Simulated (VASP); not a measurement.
These are PBEsol GGA, VASP's PBE PAW potentials (set 64) (plane waves; VASP) values and carry that method's errors.

Input for VASP

INCAR:
```
ALGO = Normal
EDIFF = 1E-6
EDIFFG = -0.02
ENCUT = 620
GGA = PS
IBRION = 2
ISIF = 3
ISMEAR = 1
LASPH = .True.
LCHARG = .False.
LMAXMIX = 4
LREAL = .False.
LWAVE = .False.
NELM = 100
NSW = 40
PREC = Accurate
PSTRESS = 300
SIGMA = 0.1
SYSTEM = TiB2
```

POSCAR:
```
TiB2
1
    1.4682437124    -2.5430727434     0.0000000000
    1.4682437124     2.5430727434    -0.0000000000
    0.0000000000     0.0000000000     3.0605515149
Ti B
1 2
Direct
  1.0000000000   0.0000000000   1.0000000000
  0.3333330000   0.6666670000   0.5000000000
  0.6666670000   0.3333330000   0.5000000000
```

**KPOINTS**
```
kpoints
0
G
 12 12 10
```

POTCAR, in this order: Ti_sv B (PBE.64 set). Program: vasp_std.

Question: Estimate the energy per atom (σ→0) and band gap (on the k-mesh).

Answer: 
The energy per atom (σ→0) is -823.1 kJ/mol of atoms and the band gap (on the k-mesh) comes out as none (metal, semimetal or under 0.01 eV). The pressure ends at 30.12 GPa, close to the 30 GPa set by PSTRESS. The energy given here leaves out the PV term, which F and E0 in the last line of OSZICAR include.

File OSZICAR:
```
...
DAV:   7    -0.255819881018E+02   -0.57059E-01   -0.12696E+00  3209   0.132E+01    0.418E+00
DAV:   8    -0.255980572566E+02   -0.16069E-01   -0.14743E-01  4489   0.338E+00    0.543E-01
DAV:   9    -0.255940250425E+02    0.40322E-02   -0.28852E-02  3796   0.217E+00    0.208E-01
DAV:  10    -0.255938284459E+02    0.19660E-03   -0.42323E-03  3627   0.103E+00    0.157E-01
DAV:  11    -0.255936839980E+02    0.14445E-03   -0.31398E-04  3751   0.226E-01    0.500E-02
DAV:  12    -0.255936788115E+02    0.51866E-05   -0.55044E-05  3876   0.965E-02    0.856E-03
DAV:  13    -0.255936782893E+02    0.52213E-06   -0.80117E-06  3479   0.384E-02
   1 F= -.21314136E+02 E0= -.21314103E+02  d E =-.213141E+02
```

The compound is TiB2 in the AlB2 type structure. It was relaxed first under an external pressure of 30 GPa.
